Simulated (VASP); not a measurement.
# WSi₃₁C₃₂: excited state by fixed occupations

WSi₃₁C₃₂, defect, 64 atoms in the cell. PBE, excited states by fixed occupations; PAW potentials Si, C, W_sv (PBE set).

Electron moved: highest filled to lowest empty minority-spin level, shared evenly among levels of one energy; Spin moment (muB): 2.

## Input

INCAR.step1:
```
SYSTEM = Si31WC32
ALGO = Normal ; EDIFF = 1E-6
EDIFFG = -0.01 ; ENCUT = 450
GGA = PE ; IBRION = 2
ISMEAR = 0 ; ISPIN = 2
ISYM = 0 ; LASPH = .True.
LCHARG = .False. ; LMAXMIX = 4
LORBIT = 11 ; LREAL = Auto
LWAVE = .True. ; MAGMOM = 0.0312 0.0312 0.0312 0.0312 0.0312 0.0312 0.0312 0.0312 0.0312 0.0312 0.0312 0.0312 0.0312 0.0312 0.0312 0.0312 0.0312 0.0312 0.0312 0.0312 0.0312 0.0312 0.0312 0.0312 0.0312 0.0312 0.0312 0.0312 0.0312 0.0312 0.0312 0.0312 0.0312 0.0312 0.0312 0.0312 0.0312 0.0312 0.0312 0.0312 0.0312 0.0312 0.0312 0.0312 0.0312 0.0312 0.0312 0.0312 0.0312 0.0312 0.0312 0.0312 0.0312 0.0312 0.0312 0.0312 0.0312 0.0312 0.0312 0.0312 0.0312 0.0312 0.0312 0.0312
NBANDS = 157 ; NELM = 200
NSW = 80 ; NUPDOWN = 2
PREC = Accurate ; SIGMA = 0.01
```

INCAR.step2, as INCAR.step1 but for:
```
- ALGO = Normal
- EDIFF = 1E-6
- EDIFFG = -0.01
- IBRION = 2
- ISMEAR = 0
- NBANDS = 157
- NSW = 80
- NUPDOWN = 2
+ ALGO = All
+ EDIFF = 1E-5
+ FERDO = 131*1 1*0 3*0.333333 25*0
+ FERWE = 134*1 26*0
+ ISMEAR = -2
+ ISTART = 1
+ LDIAG = .False.
+ NBANDS = 160
```

INCAR.step3, as INCAR.step2 but for:
```
+ EDIFFG = -0.03
+ IBRION = 2
+ NSW = 40
+ POTIM = 0.2
```

INCAR.step4, as INCAR.step3 but for:
```
- ALGO = All
- EDIFF = 1E-5
- EDIFFG = -0.03
- FERDO = 131*1 1*0 3*0.333333 25*0
- FERWE = 134*1 26*0
- IBRION = 2
- ISMEAR = -2
- ISTART = 1
- LDIAG = .False.
- LWAVE = .True.
- NBANDS = 160
- NSW = 40
- POTIM = 0.2
+ ALGO = Normal
+ EDIFF = 1E-6
+ ISMEAR = 0
+ LWAVE = .False.
+ NBANDS = 157
+ NUPDOWN = 2
```

KPOINTS:
```
k-points
0
Gamma
  1 1 1
```

POSCAR.step1:
```
Si31WC32
1.0
    8.7600000000      0.0000000000      0.0000000000
    0.0000000000      8.7600000000      0.0000000000
    0.0000000000      0.0000000000      8.7600000000
Si C W
31 32 1
Direct
   -0.0004446900      0.2504570300      0.2497326900
    0.2514416200      0.0004965700      0.2500882800
    0.2497446800      0.2501439800     -0.0011419800
    0.0007711600     -0.0008150600      0.5006106000
    0.0001479900      0.2512499400      0.7499806000
    0.2511678900     -0.0010529100      0.7506957100
    0.2497441800      0.2502217100      0.5000819100
    0.0010688300      0.4976945100      0.0003688100
   -0.0017060500      0.7513776400      0.2477480100
    0.2488541300      0.4980891800      0.2518712700
    0.2485285400      0.7501300400     -0.0006116400
   -0.0020545200      0.4996149700      0.5007565500
   -0.0002103500      0.7510742900      0.7495868400
    0.2500078300      0.4995607300      0.7503922000
    0.2521677100      0.7504135200      0.5002219600
    0.4992940500     -0.0008624200      0.0016713100
    0.4987303200      0.2489576000      0.2498887500
    0.7495133400      0.0022330900      0.2472988200
    0.7504125100      0.2508136000     -0.0012791000
    0.4992641800      0.0004938500      0.5018601700
    0.4989491900      0.2481972300      0.7511101300
    0.7517394300     -0.0003824600      0.7474728500
    0.7516573800      0.2497733700      0.5012829900
    0.4999503600      0.4995711800     -0.0005158800
    0.5016820100      0.7516375000      0.2475595300
    0.7489312200      0.5020286300      0.2495807200
    0.7484469500      0.7500051000     -0.0001237100
    0.4998888800      0.4994525500      0.4996460300
    0.4994795600      0.7503811700      0.7490722100
    0.7496693600      0.4998355300      0.7514905700
    0.7504262700      0.7498747700      0.5006120900
    0.1254636100      0.1262418200      0.1255782100
    0.1270478400      0.3765349500      0.3749531900
    0.3745268200      0.1260074800      0.3755897600
    0.3748920400      0.3733139800      0.1229082500
    0.1253975600      0.1258799600      0.6259171600
    0.1235306300      0.3761841800      0.8743902300
    0.3754434000      0.1254756800      0.8740839200
    0.3743249700      0.3726335000      0.6239534900
    0.1229423000      0.6254992700      0.1250701100
    0.1260434400      0.8754070100      0.3742753900
    0.3753952100      0.6245543100      0.3756952800
    0.3753600100      0.8738714900      0.1250025100
    0.1250631700      0.6246487300      0.6260215800
    0.1269555400      0.8745802100      0.8745996600
    0.3724337200      0.6248528300      0.8745020700
    0.3725329000      0.8753293300      0.6256746700
    0.6241619800      0.1245746400      0.1238967100
    0.6258704800      0.3732677600      0.3746424000
    0.8772272500      0.1250588900      0.3755341700
    0.8748325900      0.3736593300      0.1249627000
    0.6254640100      0.1238326000      0.6253899700
    0.6264211300      0.3762211100      0.8731932100
    0.8738866700      0.1231579000      0.8762227800
    0.8756967200      0.3758026700      0.6239973200
    0.6236681900      0.6250877900      0.1251152800
    0.6240248200      0.8751623000      0.3757358100
    0.8752602900      0.6238134900      0.3725882900
    0.8747044700      0.8751876200      0.1247031000
    0.6245110200      0.6242106800      0.6258169400
    0.6249402100      0.8751406600      0.8738909500
    0.8742917600      0.6251869800      0.8738522600
    0.8735624400      0.8746242600      0.6263709700
    0.0002179800      0.0016662100     -0.0001501400
```

Commands (each step's output is kept before the next begins):
```
cat potpaw_PBE.64/Si/POTCAR potpaw_PBE.64/C/POTCAR potpaw_PBE.64/W_sv/POTCAR > POTCAR
cp INCAR.step1 INCAR
cp POSCAR.step1 POSCAR
mpirun -np 4 vasp_gam > vasp.out
cp CONTCAR POSCAR
cp INCAR.step2 INCAR
mpirun -np 4 vasp_gam > vasp.out
cp INCAR.step3 INCAR
mpirun -np 4 vasp_gam > vasp.out
cp CONTCAR POSCAR
rm WAVECAR CHG
cp INCAR.step4 INCAR
mpirun -np 4 vasp_gam > vasp.out
```

## Result

- Vertical excitation (eV): 1.48
- Zero-phonon line (eV): 1.44
- Vertical emission (eV): 1.40

Limits: The levels moved can belong to the host crystal rather than to the defect; other total spins weren't compared; the defect repeats every 8.8 Å, so neighbours still act on it; the other spin has levels only 0.2 eV apart, so lower excitations exist.

VASP 6.6.1 took 1746 s on 4 cores (Intel Xeon Platinum 8259CL @ 2.50GHz (Skylake/Cascade Lake)), a shared host.
